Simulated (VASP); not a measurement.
Here is the system:

```yaml
crystal:
  lattice:
    - [3.99359, 0.00000, 0.00000]
    - [-1.99680, 3.45855, 0.00000]
    - [0.00000, 0.00000, 6.58611]
  atoms:
    - { symbol: Ga, position: [0.33333, 0.66667, 0.99998] }
    - { symbol: Ga, position: [0.66667, 0.33333, 0.49998] }
    - { symbol: As, position: [0.33333, 0.66667, 0.37402] }
    - { symbol: As, position: [0.66667, 0.33333, 0.87402] }
```

Method: PBE GGA, VASP's PBE PAW potentials (set 64) (plane waves; VASP). Numerical set-up: PREC = Normal, 500 eV cut-off, 4×4×2 Γ-centred mesh, Gaussian smearing of 0.010 eV, potentials Ga_d_GW As_GW.

Question: Estimate the energy per atom (σ→0), pressure.

Answer: 
- energy per atom (σ→0): -4.071 eV/atom
- pressure: 2.76 GPa

The structure comes from a computed database's GaAs entry (P6_3mc); how it stands against other phases isn't given here. The cell was not relaxed at this level. The k-mesh is coarse (spacing up to 0.48 per Å, 2π included), so the numbers may not be converged in it.
